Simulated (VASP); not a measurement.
# Gap, carriers and strain in GeMo, part 3 of 3

The runs below take GeMo at its given cell and follow the band edges through several levels. The cell is generated by rule, not measured, and may not be a known phase.

VASP 6.6.1, plane waves and PAW; the level of theory is named at each step.

So far. Step 3 (Bands on a dense mesh): At -20.6 GPa the cell is away from the equilibrium volume of this level: left free, it would shrink. Step 5 (Orbitals for bands with HSE06, ENCUT 410): The run ends at a pressure of -20.78 GPa.

The structure was built from a prototype and need not be the compound's stable phase.

### Step 7. Orbitals for bands with HSE06, ENCUT 417

Against the failed run before it, this one has the cutoff, the threshold and the exact exchange changed.

This step: PBE; plane waves and PAW (Mo_sv, Ge_d); invented cell (VASP 6.6.1).

Input file INCAR:

```
SYSTEM = GeMo
PREC = Accurate
ENCUT = 417
EDIFF = 1E-05
NELM = 100
ISMEAR = 0
SIGMA = 0.02
LREAL = .FALSE.
ALGO = Normal
GGA = PE
NBANDS = 20
LORBIT = 11
LWAVE = .TRUE.
LCHARG = .FALSE.
KPAR = 4
```

Input file POSCAR:

```
GeMo
1.0
    0.0000000000      2.7500000000      2.7500000000
    2.7500000000      0.0000000000      2.7500000000
    2.7500000000      2.7500000000      0.0000000000
Mo Ge
1 1
Direct
    0.0000000000      0.0000000000      0.0000000000
    0.5000000000      0.5000000000      0.5000000000
```

Input file KPOINTS:

```
Automatic mesh
0
Gamma
4 4 4
0 0 0
```

The projector-augmented-wave data sets are Mo_sv and Ge_d (PBE family, release 64).

Started as:

```
mpirun -np 4 vasp_std
```

The log of the run:

```text
[... set-up lines as in an earlier step ...]
 entering main loop
       N       E                     dE             d eps       ncg     rms          rms(c)
DAV:   1     0.231472023963E+03    0.23147E+03   -0.12629E+04   372   0.269E+03
DAV:   2     0.611524322278E+01   -0.22536E+03   -0.21967E+03   340   0.588E+02
DAV:   3    -0.146624013685E+02   -0.20778E+02   -0.20105E+02   372   0.125E+02
DAV:   4    -0.151627127352E+02   -0.50031E+00   -0.49881E+00   348   0.200E+01
[...]
DAV:  10    -0.140073660548E+02    0.44988E-04   -0.10453E-03   400   0.373E-01    0.519E-02
DAV:  11    -0.140073353594E+02    0.30695E-04   -0.18502E-04   396   0.117E-01    0.162E-02
DAV:  12    -0.140073349610E+02    0.39845E-06   -0.74498E-06   200   0.299E-02
   1 F= -.14007335E+02 E0= -.14007088E+02  d E =-.494427E-03
 writing wavefunctions
```

Run time: 2.4 s. Hardware: 4 MPI ranks of AMD EPYC 9R14 (Zen 4), shared host; peak memory 0.5 GiB.

Parts of OUTCAR (step 7):

```text
  Total       -5.3839326     -5.3839326     -5.3839326     -0.0000000     -0.0000000      0.0000000
  in kB     -207.3872811   -207.3872811   -207.3872811     -0.0000000     -0.0000000      0.0000000
  external PRESSURE =    -207.3872811 kB  Pullay stress =       0.0000000 kB

 POSITION                                       TOTAL-FORCE (eV/Angst)
 -----------------------------------------------------------------------------------
      0.00000      0.00000      0.00000        -0.000000     -0.000000     -0.000000
      2.75000      2.75000      2.75000         0.000000      0.000000      0.000000
 -----------------------------------------------------------------------------------
    total drift:                                0.000000      0.000000      0.000000

  FREE ENERGIE OF THE ION-ELECTRON SYSTEM (eV)
  ---------------------------------------------------
  free  energy   TOTEN  =       -14.0073349610 eV

  energy  without entropy=      -14.0068405344  energy(sigma->0) =      -14.00708775

[... 1 part as in an earlier step ...]

[... 2 further parts left out ...]
[key lines of the parts left out:]
E-fermi :   6.9546
```

Numbers from this step:

```yaml
pressure: -20.74 GPa
```

The run ends at a pressure of -20.74 GPa.

### Step 8. Bands with HSE06, ENCUT 417

This step: HSE06; plane waves and PAW (Mo_sv, Ge_d); invented cell (VASP 6.6.1).

Input file INCAR:

```
SYSTEM = GeMo
PREC = Accurate
ENCUT = 417
EDIFF = 1E-06
NELM = 100
ISMEAR = 0
SIGMA = 0.02
LREAL = .FALSE.
ALGO = Normal
LHFCALC = .TRUE.
AEXX = 0.25
GGA = PE
HFSCREEN = 0.2
LASPH = .TRUE.
NBANDS = 20
PRECFOCK = Fast
LORBIT = 11
LWAVE = .FALSE.
LCHARG = .FALSE.
KPAR = 4
ISIF = 2
```

POSCAR is that of step 7.

KPOINTS is that of step 7.

Input file KPOINTS_OPT:

```
Line mode
8
Line-mode
Reciprocal
  0.00000000   0.00000000   0.00000000 GAMMA
  0.50000000   0.00000000   0.50000000 X

  0.50000000   0.00000000   0.50000000 X
  0.50000000   0.25000000   0.75000000 W

  0.50000000   0.25000000   0.75000000 W
  0.37500000   0.37500000   0.75000000 K

  0.37500000   0.37500000   0.75000000 K
  0.00000000   0.00000000   0.00000000 GAMMA

  0.00000000   0.00000000   0.00000000 GAMMA
  0.50000000   0.50000000   0.50000000 L

  0.50000000   0.50000000   0.50000000 L
  0.62500000   0.25000000   0.62500000 U

  0.62500000   0.25000000   0.62500000 U
  0.50000000   0.25000000   0.75000000 W

  0.50000000   0.25000000   0.75000000 W
  0.50000000   0.50000000   0.50000000 L

  0.50000000   0.50000000   0.50000000 L
  0.37500000   0.37500000   0.75000000 K

  0.62500000   0.25000000   0.62500000 U
  0.50000000   0.00000000   0.50000000 X
```

The WAVECAR or CHGCAR of an earlier step is read.

Started as:

```
mpirun -np 4 vasp_std
```

The log of the run:

```text
[... set-up lines as in an earlier step ...]
 entering main loop
       N       E                     dE             d eps       ncg     rms          rms(c)
DAV:   1    -0.163881780634E+02   -0.16388E+02   -0.76646E-01   404   0.116E+01    0.157E+00
DAV:   2    -0.163445158796E+02    0.43662E-01   -0.30077E-01   384   0.495E+00    0.878E-01
DAV:   3    -0.163575742401E+02   -0.13058E-01   -0.20566E-02   364   0.149E+00    0.473E-01
DAV:   4    -0.163559535841E+02    0.16207E-02   -0.23066E-02   328   0.836E-01    0.329E-01
[...]
DAV:   9    -0.163563533686E+02    0.33974E-05   -0.60028E-06   356   0.297E-02    0.193E-02
DAV:  10    -0.163563520685E+02    0.13001E-05   -0.26129E-06   276   0.140E-02    0.108E-02
DAV:  11    -0.163563518266E+02    0.24185E-06   -0.19363E-07   180   0.495E-03
   1 F= -.16356352E+02 E0= -.16355673E+02  d E =-.135823E-02
 Start KPOINTS_OPT (optional k-point list driver)
k-point batch [1-8\80]
       N       E                     dE             ncg
DAV:   1    -0.165324003359E+04   -0.52178E+04      384
DAV:   2    -0.362456576626E+04   -0.19713E+04      336
DAV:   3    -0.380276899282E+04   -0.17820E+03      348
DAV:   4    -0.381074325946E+04   -0.79743E+01      356
DAV:   5    -0.381089360568E+04   -0.15035E+00      356
DAV:   6    -0.381089675270E+04   -0.31470E-02      356
DAV:   7    -0.381089684645E+04   -0.93755E-04      384
DAV:   8    -0.381089684894E+04   -0.24829E-05      300
DAV:   9    -0.381089684904E+04   -0.10599E-06      216
k-point batch [9-16\80]
 -----------------------------------------------------------------------------
|                     _     ____    _    _    _____     _                     |
|                    | |   |  _ \  | |  | |  / ____|   | |                    |
|                    | |   | |_) | | |  | | | |  __    | |                    |
|                    |_|   |  _ <  | |  | | | | |_ |   |_|                    |
|                     _    | |_) | | |__| | | |__| |    _                     |
|                    (_)   |____/   \____/   \_____|   (_)                    |
|                                                                             |
|                                                                             |
|     internal error in CHECK_GEN_LAYOUT: G-vectors changed at ik:11 old:     |
|     794 new: 793                                                            |
|                                                                             |
|     If you are not a developer, you should not encounter this problem.      |
|     Please submit a bug report.                                             |
|                                                                             |
 -----------------------------------------------------------------------------

 -----------------------------------------------------------------------------
[...]
|                    |_|   |  _ <  | |  | | | | |_ |   |_|                    |
|                     _    | |_) | | |__| | | |__| |    _                     |
|                    (_)   |____/   \____/   \_____|   (_)                    |
|                                                                             |
|                                                                             |
|     internal error in CHECK_GEN_LAYOUT: G-vectors changed at ik:11 old:     |
|     794 new: 793                                                            |
|                                                                             |
|     If you are not a developer, you should not encounter this problem.      |
|     Please submit a bug report.                                             |
|                                                                             |
 -----------------------------------------------------------------------------

 -----------------------------------------------------------------------------
|                     _     ____    _    _    _____     _                     |
|                    | |   |  _ \  | |  | |  / ____|   | |                    |
|                    | |   | |_) | | |  | | | |  __    | |                    |
|                    |_|   |  _ <  | |  | | | | |_ |   |_|                    |
|                     _    | |_) | | |__| | | |__| |    _                     |
|                    (_)   |____/   \____/   \_____|   (_)                    |
|                                                                             |
|                                                                             |
|     internal error in CHECK_GEN_LAYOUT: G-vectors changed at ik:11 old:     |
|     794 new: 793                                                            |
|                                                                             |
|     If you are not a developer, you should not encounter this problem.      |
|     Please submit a bug report.                                             |
|                                                                             |
 -----------------------------------------------------------------------------

 -----------------------------------------------------------------------------
|                     _     ____    _    _    _____     _                     |
|                    | |   |  _ \  | |  | |  / ____|   | |                    |
|                    | |   | |_) | | |  | | | |  __    | |                    |
|                    |_|   |  _ <  | |  | | | | |_ |   |_|                    |
|                     _    | |_) | | |__| | | |__| |    _                     |
|                    (_)   |____/   \____/   \_____|   (_)                    |
|                                                                             |
|                                                                             |
|     internal error in CHECK_GEN_LAYOUT: G-vectors changed at ik:11 old:     |
|     794 new: 793                                                            |
|                                                                             |
|     If you are not a developer, you should not encounter this problem.      |
|     Please submit a bug report.                                             |
|                                                                             |
 -----------------------------------------------------------------------------

1
1
1
1
```

Wall time 86 s (4 MPI ranks).

The run ended with an error.

VASP's message: “internal error in CHECK_GEN_LAYOUT: G-vectors changed at ik:11 old: 794 new: 793”. No number of this run is used.

### Step 9. Results

```
gap, PBE                     : none
gap with spin-orbit coupling : none
```

What this shows: At this level the bands overlap or touch. Masses were not obtained, since there is no gap at this level. The strain response was not obtained, since there is no gap at this level.

[Lines on the potential files, build, host, timing and source positions are cut from VASP's logs without a mark.]

[Logs are printed without paths, hosts, clocks, repeated set-up lines and the standing remarks that a program may print on its own settings, such as how far it seeks lower states.]

[Hosts, paths, dates, database ids (printed as entryN), source tags and the programs' standing remarks are cut or masked in the printed files.]

[In band tables of VASP the shares of atoms and orbitals are scaled to a sum of 1 inside the atoms' spheres.]
